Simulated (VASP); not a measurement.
All values below come from PBEsol GGA, VASP's PBE PAW potentials (set 64) (plane waves; VASP). For the alloy's cell: Numerical set-up: 520 eV cut-off, 13×13×4 Γ-centred mesh, tetrahedra with Blöchl corrections, potentials Nb_sv N C.

```csv
end member,E (eV/atom),V (Å³/atom),gap (eV)
NbC (rock salt),-10.9286,11.00,0.00
NbN (rock salt),-10.9512,10.48,0.00
```

An ordered cell with a fraction 0.25 of the second end member relaxes to

```cif
data_C9N3Nb12
_chemical_formula_sum 'Nb12 N3 C9'
_space_group_name_H-M_alt 'R-3m :H'
_space_group_IT_number 166
_space_group_name_Hall '-R 3 2"'
_cell_length_a 3.13873
_cell_length_b 3.13873
_cell_length_c 30.67716
_cell_angle_alpha 90.000
_cell_angle_beta 90.000
_cell_angle_gamma 120.000
loop_
_atom_site_label
_atom_site_type_symbol
_atom_site_symmetry_multiplicity
_atom_site_Wyckoff_symbol
_atom_site_fract_x
_atom_site_fract_y
_atom_site_fract_z
_atom_site_occupancy
Nb1 Nb 6 c 0.00000 0.00000 0.12340 1
Nb2 Nb 6 c 0.00000 0.00000 0.37634 1
N1 N 3 b 0.00000 0.00000 0.50000 1
C1 C 6 c 0.00000 0.00000 0.24950 1
C2 C 3 a 0.00000 0.00000 0.00000 1
```
(The calculation used a cell of 8 atoms; values per cell refer to that cell.)

Estimate the mixing energy, the deviation from a linear volume and the gap.

Its energy is -10.9427 eV/atom, so the mixing energy is -8 meV/atom. The volume of 10.91 Å³/atom lies +0.3 % from the linear mean. The cell is without a gap at this level.
